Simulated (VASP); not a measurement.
```xyz
64
Lattice="10.9371 0.0000 0.0000 0.0000 10.9371 0.0000 0.0000 0.0000 10.9371" Properties=species:S:1:pos:R:3 pbc="T T T"
Si     5.4685     0.0000     0.0000
Si     6.8357     1.3671     1.3671
Si     8.2028     2.7343     0.0000
Si     9.5699     4.1014     1.3671
Si     8.2028     0.0000     2.7343
Si     9.5699     1.3671     4.1014
Si     0.0000     0.0000     0.0000
Si     1.3671     1.3671     1.3671
Si     2.7343     2.7343     0.0000
Si     4.1014     4.1014     1.3671
Si     5.4685     5.4685     0.0000
Si     6.8357     6.8357     1.3671
Si     8.2028     8.2028     0.0000
Si     9.5699     9.5699     1.3671
Si     2.7343     0.0000     2.7343
Si     4.1014     1.3671     4.1014
Si     5.4685     2.7343     2.7343
Si     6.7872     4.0651     4.1160
Si     8.2028     5.4685     2.7343
Si     9.5699     6.8357     4.1014
Si     5.4685     0.0000     5.4685
Si     6.8357     1.3671     6.8357
Si     8.2028     2.7343     5.4685
Si     9.5699     4.1014     6.8357
Si     8.2028     0.0000     8.2028
Si     9.5699     1.3671     9.5699
Si     0.0000     5.4685     0.0000
Si     1.3671     6.8357     1.3671
Si     2.7343     8.2028     0.0000
Si     4.1014     9.5699     1.3671
Si     0.0000     2.7343     2.7343
Si     1.3671     4.1014     4.1014
Si     2.7343     5.4685     2.7343
Si     4.0546     6.8053     4.0775
Si     5.4685     8.2028     2.7343
Si     6.8357     9.5699     4.1014
Si     0.0000     0.0000     5.4685
Si     1.3671     1.3671     6.8357
Si     2.7343     2.7343     5.4685
Si     4.1371     4.0521     6.7979
Si     6.8644     6.8057     6.8299
Si     8.2028     8.2028     5.4685
Si     9.5699     9.5699     6.8357
Si     2.7343     0.0000     8.2028
Si     4.1014     1.3671     9.5699
Si     5.4685     2.7343     8.2028
Si     6.8357     4.1014     9.5699
Si     8.2028     5.4685     8.2028
Si     9.5699     6.8357     9.5699
Si     0.0000     8.2028     2.7343
Si     1.3671     9.5699     4.1014
Si     0.0000     5.4685     5.4685
Si     1.3671     6.8357     6.8357
Si     2.7343     8.2028     5.4685
Si     4.1014     9.5699     6.8357
Si     0.0000     2.7343     8.2028
Si     1.3671     4.1014     9.5699
Si     2.7343     5.4685     8.2028
Si     4.1014     6.8357     9.5699
Si     5.4685     8.2028     8.2028
Si     6.8357     9.5699     9.5699
Si     0.0000     8.2028     8.2028
Si     1.3671     9.5699     9.5699
B      5.4475     5.4726     5.4297
```
Cell charge +2.

All values below come from PBE GGA, VASP's PBE PAW potentials (set 64) (plane waves; VASP 6.6.1). Run with PREC = Normal, LREAL = Auto, ISYM = 0, NELECT = 253.0, EDIFF = 1E-5, 400 eV cut-off, 1×1×1 Γ-centred mesh, Gaussian smearing of 0.050 eV, potentials Si B. Starting moments (MAGMOM): 64*0.0156. The cell's moment is fixed (NUPDOWN = 1).

At this cut-off the stress carries a Pulay error, which pulls relaxed volumes low. The cell is charged, with a uniform compensating background. The supercell is sampled at Γ alone, which is coarse: total energies, pressure and levels can be off, energies of defects by several tenths of an eV.

**Question.** The ions are relaxed. Which structure does the run end with?

**Answer.** 
```xyz
64
Lattice="10.9371 0.0000 0.0000 0.0000 10.9371 0.0000 0.0000 0.0000 10.9371" Properties=species:S:1:pos:R:3 pbc="T T T"
Si     5.4689     0.0063    10.9280
Si     6.8259     1.3765     1.3923
Si     8.1998     2.7433    10.9337
Si     9.5500     4.1005     1.3912
Si     8.1987     0.0058     2.7322
Si     9.5455     1.3797     4.1153
Si    10.9368     0.0074    10.9304
Si     1.3672     1.3587     1.3729
Si     2.7372     2.7432    10.9276
Si     4.1000     4.0917     1.3815
Si     5.4690     5.4748    10.9296
Si     6.8328     6.8241     1.3864
Si     8.1999     8.2045    10.9313
Si     9.5681     9.5605     1.3730
Si     2.7364     0.0017     2.7302
Si     4.0997     1.3675     4.1048
Si     5.4815     2.7887     2.7746
Si     6.6745     4.2445     4.2644
Si     8.1544     5.4561     2.7758
Si     9.5548     6.8234     4.1076
Si     5.4689     0.0078     5.4621
Si     6.8371     1.3669     6.8422
Si     8.1523     2.7914     5.4505
Si     9.5592     4.0914     6.8410
Si     8.2014     0.0011     8.1946
Si     9.5673     1.3596     9.5728
Si    10.9357     5.4741    10.9277
Si     1.3841     6.8193     1.3895
Si     2.7377     8.2042    10.9308
Si     4.1074     9.5407     1.3888
Si    10.9346     2.7423     2.7314
Si     1.3764     4.0913     4.1069
Si     2.7810     5.4884     2.7738
Si     4.2499     6.6694     4.2589
Si     5.4503     8.1614     2.7749
Si     6.8314     9.5465     4.1089
Si    10.9357     0.0080     5.4632
Si     1.3873     1.3772     6.8323
Si     2.7826     2.7878     5.4744
Si     4.2602     4.2457     6.6810
Si     6.6771     6.6640     6.6834
Si     8.1550     8.1603     5.4785
Si     9.5511     9.5395     6.8329
Si     2.7390     0.0066     8.1926
Si     4.1093     1.3797     9.5519
Si     5.4585     2.7901     8.1459
Si     6.8356     4.0919     9.5647
Si     8.1527     5.4869     8.1443
Si     9.5460     6.8192     9.5527
Si     0.0004     8.2046     2.7309
Si     1.3830     9.5410     4.1140
Si     0.0004     5.4748     5.4619
Si     1.3787     6.8240     6.8412
Si     2.7820     8.1605     5.4461
Si     4.1019     9.5477     6.8389
Si     0.0033     2.7433     8.1926
Si     1.3861     4.1011     9.5539
Si     2.7842     5.4576     8.1461
Si     4.1018     6.8239     9.5607
Si     5.4855     8.1591     8.1449
Si     6.8275     9.5381     9.5550
Si    10.9368     8.2048     8.1945
Si     1.3670     9.5607     9.5748
B      5.4670     5.4835     5.4518
```
Cell charge +2. The cell ends with 1.00 μB, on the first 30 sites 0.01 0.01 0.01 0.01 0.01 0.01 0.01 0.01 0.01 0.01 0.01 0.01 0.01 0.01 0.01 0.01 0.01 0.01 0.01 0.01 0.01 0.01 0.01 0.01 0.01 0.01 0.01 0.01 0.01 0.01 μB.

**Question.** How much energy does the relaxation gain?

**Answer.** The energy (σ→0) changes by -21.6 meV/atom, in 12 ionic steps.

```csv
step,E(σ→0) (eV),max force (eV/Å),pressure (GPa),volume (Å³)
1,-350.9560,2.320,-2.42,1308.29
2,-351.6700,1.463,-2.64,1308.29
3,-351.9926,0.971,-2.78,1308.29
4,-352.2281,0.447,-2.88,1308.29
5,-352.2503,0.462,-2.90,1308.29
6,-352.3217,0.134,-2.91,1308.29
7,-352.3240,0.129,-2.91,1308.29
8,-352.3334,0.055,-2.91,1308.29
9,-352.3337,0.073,-2.91,1308.29
10,-352.3358,0.042,-2.91,1308.29
11,-352.3360,0.047,-2.91,1308.29
12,-352.3376,0.018,-2.91,1308.29
```

The cell is a supercell with a defect, built from Si (diamond): B_Si, charge +2. Boron is an acceptor in silicon, so this charge leaves three holes in the valence band, spread over the cell. It is a hypothetical charge state, not one with levels of the defect in the gap.
